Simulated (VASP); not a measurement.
Wanted: the native input for a VASP 6.6.1 run.

```
Task                   : relaxation of cell and atoms
Functional             : PBE
Potentials or basis    : VASP PAW PBE potentials, release 64 (As, Sb, Ga_d)
Cutoff                 : 600 eV
k mesh                 : 6 × 6 × 6
Occupations            : fermi-dirac, width 0.02 eV
Spin                   : no spin polarisation
Dipole correction      : no
Further INCAR settings : ALGO = Normal; EDIFF = 1e-06; IBRION = 2; EDIFFG = -0.005; NSW = 80; ISIF = 3
```

The structure of Ga2SbAs lies in POSCAR:

```
Ga2SbAs
1.0
    2.0269935870      1.1702852931      6.6201333333
   -2.0269935870      1.1702852931      6.6201333333
    0.0000000000     -2.3405705862      6.6201333333
As Sb Ga
1 1 2
Direct
    0.0000000000      0.0000000000      0.0000000000
    0.5000000000      0.5000000000      0.5000000000
    0.6250000000      0.6250000000      0.6250000000
    0.1250000000      0.1250000000      0.1250000000
```

The cell was built by a generator and needn't be a form met in nature.

The input as run:

INCAR

```
ALGO = Normal
EDIFF = 1E-6
EDIFFG = -0.005
ENCUT = 600
GGA = PE
IBRION = 2
ISIF = 3
ISMEAR = -1
LASPH = True
LCHARG = False
LREAL = False
LWAVE = False
NELM = 100
NSW = 80
PREC = Accurate
SIGMA = 0.02
```

KPOINTS

```
k-points
0
Gamma
  6 6 6
```

Potentials or basis: VASP PAW PBE potentials, release 64 (As, Sb, Ga_d).

Run with:

```console
$ cat potpaw_PBE.64/As/POTCAR potpaw_PBE.64/Sb/POTCAR potpaw_PBE.64/Ga_d/POTCAR > POTCAR
$ mpirun -np 1 vasp_std > vasp.out
```

Results of the run:

```
Relaxed volume                         : 26.93 Å³/atom
Relaxed cell                           : a = 7.334 Å, b = 7.334 Å, c = 7.334 Å, α = 33.62°, β = 33.62°, γ = 33.62°
Space group after relaxing (to 0.05 Å) : R3m (No. 160)
Energy gained by relaxing              : 120.9 meV/atom
Ionic steps                            : 17
Pressure after relaxing                : 0.0 GPa
Largest force after relaxing           : 0.004 eV/Å
Band gap on the k mesh                 : none (metal or under the smearing width)
```

Wall time 12 min on 1 thread of Intel(R) Xeon(R) 6975P-C (Granite Rapids), on a shared host, peak memory 0.55 GiB.
